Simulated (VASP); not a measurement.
# NaYS2 (space group R-3m): computed properties

These are r2SCAN meta-GGA, VASP's PBE PAW potentials (set 64) (plane waves; VASP 6.6.1) values and carry that method's errors.

For NaYS₂, the space group comes out as R-3m (166) and the cell comes out as a = 3.9716 Å, b = 3.9716 Å, c = 19.8144 Å, α = 90.00°, β = 90.00°, γ = 120.00°. The volume per atom is 22.56 Å^3/atom. The band gap (over mesh and band path) comes out as 2.71 eV and the smallest direct gap (over mesh and band path) comes out as 3.54 eV. The band-edge character is indirect, Γ to F and the density is 3.24 g/cm³. The mean ε∞ (independent particles) is 5.17.

```yaml
crystal:
  lattice:
    - [1.98578, 1.14649, 6.60479]
    - [-1.98578, 1.14649, 6.60479]
    - [0.00000, -2.29298, 6.60479]
  atoms:
    - { symbol: Na, position: [0.00000, 0.00000, 0.00000] }
    - { symbol: Y, position: [0.50000, 0.50000, 0.50000] }
    - { symbol: S, position: [0.24299, 0.24299, 0.24299] }
    - { symbol: S, position: [0.75701, 0.75701, 0.75701] }
```

The structure comes from a computed database's NaYS2 entry (R-3m); how it stands against other phases isn't given here. It was relaxed first. Symmetry was kept, so distortions that lower it aren't found.
